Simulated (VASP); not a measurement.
All values below come from PW91 GGA, VASP's PBE PAW potentials (set 64) (plane waves; VASP).

A VASP calculation is set up with these files.

### INCAR
```
! general
SYSTEM  = SnS2
PREC    = Accurate
ENCUT   = 520   ! plane-wave cut-off (eV)
LREAL   = .FALSE.
LASPH   = .TRUE.   ! aspherical one-centre terms

! electronic loop
EDIFF   = 1E-7
NELM    = 100   ! most electronic steps
ALGO    = Normal
LMAXMIX = 4

! smearing
ISMEAR  = -5

! functional
GGA     = 91   ! PW91

! ions
ISIF    = 2

! output
LWAVE   = .FALSE.
LCHARG  = .TRUE.
LORBIT  = 11
NEDOS   = 601   ! DOS grid

! other
LEFG    = .TRUE.
```

KPOINTS:
```
Automatic mesh
0
Gamma
8 8 4
0 0 0
```

File POSCAR:
```
SnS2
1
    1.8517079739    -3.2072525790     0.0000000000
    1.8517079739     3.2072525790     0.0000000000
    0.0000000000     0.0000000000     6.7357286040
Sn S
1 2
Direct
  0.0000000000   0.0000000000   0.0000000000
  0.3333330000   0.6666670000   0.2193004981
  0.6666670000   0.3333330000   0.7806995019
```

POTCAR, in this order: Sn_d S (PBE.64 set). Program: vasp_std.

Without a dispersion term in the relaxation, distances and binding between the weakly bound layers, chains or molecules are unreliable, and so is what depends on them.

Task: Estimate the energy per atom (σ→0).

Result: 
```json
{
  "energy per atom (σ→0)": "-4.424 eV/atom"
}
```

### OSZICAR
```
...
DAV:   8    -0.132728262651E+02    0.65708E-03   -0.27327E-02  1593   0.174E+00    0.647E-01
DAV:   9    -0.132732738519E+02   -0.44759E-03   -0.25502E-03  1609   0.442E-01    0.140E-01
DAV:  10    -0.132732710002E+02    0.28517E-05   -0.31896E-04  1728   0.144E-01    0.796E-02
DAV:  11    -0.132733296371E+02   -0.58637E-04   -0.93056E-05  1434   0.631E-02    0.248E-02
DAV:  12    -0.132733284504E+02    0.11867E-05   -0.40706E-06  1752   0.162E-02    0.140E-02
DAV:  13    -0.132733315128E+02   -0.30624E-05   -0.61169E-06  1354   0.174E-02    0.528E-03
DAV:  14    -0.132733314891E+02    0.23736E-07   -0.31499E-07  1679   0.367E-03
   1 F= -.13273331E+02 E0= -.13273331E+02  d E =0.000000E+00
```

The compound is SnS2 in the 1T layered structure. It was relaxed first, which changed the volume by +18 %.
